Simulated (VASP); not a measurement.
HfTeSe, 3 atoms in the cell. The cell holds a slab with vacuum, 3 atoms: a = 3.807 Å, b = 3.807 Å, c = 32.000 Å, α = 90.00°, β = 90.00°, γ = 120.00°. The cell was built by a generator and needn't be a form met in nature.

```yaml
Program: VASP 6.6.1
Task: single point
Functional: PBE
Dispersion: D3(BJ)
Potentials_or_basis: VASP PAW PBE potentials, release 64 (Hf_pv, Se, Te)
Cutoff: 520 eV
k_mesh: 12 × 12 × 1
Occupations: gaussian, width 0.1 eV
Spin: no spin polarisation
Dipole_correction: yes
Further_INCAR_settings: ALGO = Fast; EDIFF = 1e-07; NBANDS = 18
```

Potentials or basis: VASP PAW PBE potentials, release 64 (Hf_pv, Se, Te).

Run with:

```bash
$ cat potpaw_PBE.64/Hf_pv/POTCAR potpaw_PBE.64/Se/POTCAR potpaw_PBE.64/Te/POTCAR > POTCAR
$ mpirun -np 1 vasp_std > vasp.out
```

Hardware: 1 thread of AMD EPYC 9R45 96-Core Processor (Zen 5), with other jobs on the host.

How long does it take, and how much memory?

It took 2.6 min on 1 thread of AMD EPYC 9R45 96-Core Processor (Zen 5), with other jobs on the host, peak memory 0.54 GiB. Counts: scf iterations 27, k points 19.
